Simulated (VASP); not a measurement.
These are PBE GGA, VASP's PBE PAW potentials (set 64) (plane waves; VASP) values and carry that method's errors.

Input for VASP

**KPOINTS**
```
K-points
0
G
4 10 1
```

### INCAR
```
! general
SYSTEM   =  Pt(211) slab
PREC     =  Normal
ENCUT    =  400
LREAL    =  .FALSE.
LASPH    =  .TRUE.

! electronic loop
EDIFF    =  1E-6
NELM     =  100
NELMIN   =  4
ALGO     =  Normal
LMAXMIX  =  6

! smearing
ISMEAR   =  1
SIGMA    =  0.1

! functional
GGA      =  PE

! output
LWAVE    =  .FALSE.
LCHARG   =  .FALSE.
LORBIT   =  11
LVHAR    =  .TRUE.

! other
LDIPOL   =  .TRUE.
IDIPOL   =  3
DIPOL    =  0.5 0.5 0.5
```

### POSCAR
```
Pt(211) slab
1
    6.8705662287     0.0000000000     0.0000000000
    0.0000000000     2.8048974085     0.0000000000
    0.0000000000     0.0000000000    24.8952367509
Pt
12
Direct
  0.7036342372   0.2500000000   0.3297219506
  0.0281565903   0.7500000000   0.3533628549
  0.3487422411   0.2500000000   0.3797075120
  0.6701748720   0.7500000000   0.4223018632
  0.0074973771   0.2500000000   0.4513290597
  0.3343871009   0.7500000000   0.4820279717
  0.6656128991   0.2500000000   0.5179720283
  0.9925026229   0.7500000000   0.5486709403
  0.3298251280   0.2500000000   0.5776981368
  0.6512577589   0.7500000000   0.6202924880
  0.9718434097   0.2500000000   0.6466371451
  0.2963657628   0.7500000000   0.6702780494
```

POTCAR, in this order: Pt (PBE.64 set). Program: vasp_std. Read from the step before: WAVECAR.

What VASP printed:

**OSZICAR**
```
       N       E                     dE             d eps       ncg     rms          rms(c)
DAV:   1    -0.691267244961E+02   -0.69127E+02   -0.58061E-04  2920   0.132E-01    0.146E-01
DAV:   2    -0.691300700628E+02   -0.33456E-02   -0.13184E-02  3104   0.631E-01    0.662E-01
DAV:   3    -0.691265511589E+02    0.35189E-02   -0.86141E-03  3304   0.507E-01    0.917E-02
DAV:   4    -0.691265148599E+02    0.36299E-04   -0.35110E-04  2800   0.933E-02    0.237E-02
DAV:   5    -0.691265174776E+02   -0.26177E-05   -0.37351E-05  3184   0.257E-02    0.171E-02
DAV:   6    -0.691265164640E+02    0.10137E-05   -0.47228E-06  1728   0.108E-02    0.783E-03
DAV:   7    -0.691265162361E+02    0.22790E-06   -0.67673E-07  1528   0.537E-03
   1 F= -.69126516E+02 E0= -.69126485E+02  d E =-.922658E-04
```

### OUTCAR
```
------------------------ aborting loop because EDIFF is reached ----------------------------------------
  FORCE on cell =-STRESS in cart. coord.  units (eV):
  Direction    XX          YY          ZZ          XY          YZ          ZX
  --------------------------------------------------------------------------------------
  Total       -5.3911311     -9.5542808     -0.2334730      0.0000000      0.0000000     -0.1609059
  in kB      -18.0038215    -31.9067679     -0.7796890      0.0000000      0.0000000     -0.5373494
  external PRESSURE =     -16.8967595 kB  Pullay stress =       0.0000000 kB
  volume of cell :      479.76
      direct lattice vectors                 reciprocal lattice vectors
     6.870566229  0.000000000  0.000000000     0.145548411  0.000000000  0.000000000
     0.000000000  2.804897409  0.000000000     0.000000000  0.356519278  0.000000000
     0.000000000  0.000000000 24.895236751     0.000000000  0.000000000  0.040168327
 POSITION                                       TOTAL-FORCE (eV/Angst)
 -----------------------------------------------------------------------------------
      4.83437      0.70122      8.20851        -0.001433     -0.000000      0.010632
      0.19345      2.10367      8.79705         0.004270      0.000000      0.005056
      2.39606      0.70122      9.45291         0.024544      0.000000     -0.016255
      4.60448      2.10367     10.51330        -0.011606      0.000000      0.011797
      0.05151      0.70122     11.23594         0.013310      0.000000      0.000557
      2.29743      2.10367     12.00020         0.013406      0.000000     -0.001984
      4.57314      0.70122     12.89504        -0.013406      0.000000      0.001984
      6.81906      2.10367     13.65929        -0.013310      0.000000     -0.000557
      2.26609      0.70122     14.38193         0.011606     -0.000000     -0.011797
      4.47451      2.10367     15.44233        -0.024544      0.000000      0.016255
      6.67711      0.70122     16.09818        -0.004270     -0.000000     -0.005056
      2.03620      2.10367     16.68673         0.001433      0.000000     -0.010632
 -----------------------------------------------------------------------------------
    total drift:                               -0.000000     -0.000000     -0.000000
  FREE ENERGIE OF THE ION-ELECTRON SYSTEM (eV)
  ---------------------------------------------------
  free  energy   TOTEN  =       -69.1265162361 eV

  energy  without entropy=      -69.1264239703  energy(sigma->0) =      -69.12648548

 total charge

# of ion       s       p       d       tot
------------------------------------------
    1        0.642   0.397   8.044   9.083
    2        0.643   0.479   7.995   9.117
    3        0.633   0.483   7.994   9.109
    4        0.627   0.581   8.021   9.229
    5        0.612   0.548   8.026   9.186
    6        0.618   0.561   8.021   9.200
    7        0.618   0.561   8.021   9.200
    8        0.612   0.548   8.026   9.186
    9        0.627   0.581   8.021   9.229
   10        0.633   0.483   7.994   9.109
   11        0.643   0.479   7.995   9.117
   12        0.642   0.397   8.044   9.083
--------------------------------------------------
tot          7.549   6.098  96.201 109.847
```
(Selected blocks of OUTCAR.)

The cell is a thin slab with vacuum, built from Pt (fcc): (211) face.
